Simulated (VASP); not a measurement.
All values below come from PBE GGA, VASP's PBE PAW potentials (set 64) (plane waves; VASP 6.6.1).

Input for VASP

### INCAR
```
SYSTEM = NiAl
PREC = Accurate; ENCUT = 300; LREAL = .False.
LASPH = .True.
EDIFF = 1E-6; NELM = 100; ALGO = Normal
LMAXMIX = 4
ISMEAR = -1; SIGMA = 0.1
GGA = PE
ISIF = 2
LWAVE = .False.; LCHARG = .False.
```

File POSCAR:
```
NiAl
1
    2.8900000000     0.0000000000     0.0000000000
    0.0000000000     2.8900000000     0.0000000000
    0.0000000000     0.0000000000     2.8900000000
Al Ni
1 1
Direct
  0.5014580000   0.5034380000   0.5161110000
 -0.0014580000  -0.0034380000  -0.0161110000
```

**KPOINTS**
```
Automatic mesh
0
Gamma
9 9 9
0 0 0
```

POTCAR, in this order: Al Ni (PBE.64 set). Program: vasp_std.

Output of the run:

**OUTCAR**
```
 ion  position               nearest neighbor table
   1  0.501  0.503  0.516-   2 2.43   2 2.44   2 2.46   2 2.47   2 2.54   2 2.55   2 2.56   2 2.57
  LATTYP: Found a simple cubic cell.
 ALAT       =     2.8900000000
 Subroutine PRICEL returns:
 Original cell was already a primitive cell.
 Subroutine GETGRP returns: Found  1 space group operations
The static configuration has the point symmetry C_1 .
The dynamic configuration has the point symmetry C_1 .
 Subroutine INISYM returns: Found  1 space group operations
 Subroutine IBZKPT returns following result:
 Found    365 irreducible k-points:

 Following reciprocal coordinates:
            Coordinates               Weight
  0.000000  0.000000  0.000000      1.000000
  0.111111  0.000000  0.000000      2.000000
  0.000000  0.111111  0.000000      2.000000
  0.000000  0.000000  0.111111      2.000000
  0.222222  0.000000  0.000000      2.000000
  0.000000  0.222222  0.000000      2.000000
  0.000000  0.000000  0.222222      2.000000
  0.333333  0.000000  0.000000      2.000000
  0.000000  0.333333  0.000000      2.000000
  0.000000  0.000000  0.333333      2.000000
...
```

**OSZICAR**
```
       N       E                     dE             d eps       ncg     rms          rms(c)
DAV:   1     0.270679789448E+02    0.27068E+02   -0.40529E+03  7644   0.866E+02
DAV:   2    -0.112160497203E+02   -0.38284E+02   -0.36188E+02  7366   0.169E+02
DAV:   3    -0.119348609499E+02   -0.71881E+00   -0.71423E+00  8660   0.286E+01
DAV:   4    -0.119440963568E+02   -0.92354E-02   -0.92325E-02  8366   0.311E+00
DAV:   5    -0.119443148951E+02   -0.21854E-03   -0.21853E-03  8230   0.474E-01    0.118E+01
DAV:   6    -0.138057480353E+02   -0.18614E+01   -0.57390E+01  8126   0.123E+02    0.155E+01
DAV:   7    -0.105471263395E+02    0.32586E+01   -0.16575E+01  8032   0.733E+01    0.106E+00
DAV:   8    -0.105404812680E+02    0.66451E-02   -0.39929E-01  8360   0.754E+00    0.102E+00
DAV:   9    -0.105260950268E+02    0.14386E-01   -0.58304E-02  8478   0.374E+00    0.166E-01
DAV:  10    -0.105257696201E+02    0.32541E-03   -0.12168E-03  8172   0.509E-01    0.739E-02
DAV:  11    -0.105257624645E+02    0.71555E-05   -0.35204E-05  8590   0.599E-02    0.244E-02
DAV:  12    -0.105257609612E+02    0.15033E-05   -0.16225E-06  4788   0.215E-02    0.613E-03
DAV:  13    -0.105257602888E+02    0.67246E-06   -0.63443E-07  3852   0.877E-03
   1 F= -.10525760E+02 E0= -.10510890E+02  d E =-.297413E-01
```

File OUTCAR:
```
------------------------ aborting loop because EDIFF is reached ----------------------------------------
  FORCE on cell =-STRESS in cart. coord.  units (eV):
  Direction    XX          YY          ZZ          XY          YZ          ZX
  --------------------------------------------------------------------------------------
  Total        0.1897042      0.1869974      0.1227689      0.0036119      0.0385738      0.0163741
  in kB       12.5919767     12.4123129      8.1490214      0.2397491      2.5604101      1.0868649
  external PRESSURE =      11.0511037 kB  Pullay stress =       0.0000000 kB
  volume of cell :       24.14
      direct lattice vectors                 reciprocal lattice vectors
     2.890000000  0.000000000  0.000000000     0.346020761  0.000000000  0.000000000
     0.000000000  2.890000000  0.000000000     0.000000000  0.346020761  0.000000000
     0.000000000  0.000000000  2.890000000     0.000000000  0.000000000  0.346020761
 POSITION                                       TOTAL-FORCE (eV/Angst)
 -----------------------------------------------------------------------------------
      1.44921      1.45494      1.49156        -0.050177     -0.118292     -0.540572
      2.88579      2.88006      2.84344         0.050177      0.118292      0.540572
 -----------------------------------------------------------------------------------
    total drift:                               -0.000362     -0.000639     -0.000263
  FREE ENERGIE OF THE ION-ELECTRON SYSTEM (eV)
  ---------------------------------------------------
  free  energy   TOTEN  =       -10.5257602888 eV

  energy  without entropy=      -10.4960189937  energy(sigma->0) =      -10.51088964
```
(Selected blocks of OUTCAR.)

At this cut-off the stress carries a Pulay error, which pulls relaxed volumes low.

The structure is a typed NiAl crystal. The cell was not relaxed at this level, atoms are displaced from their ideal sites. The run is not spin-polarised, so no magnetic state was tried. The electron count is odd and the run is not spin-polarised, which forces a metal.
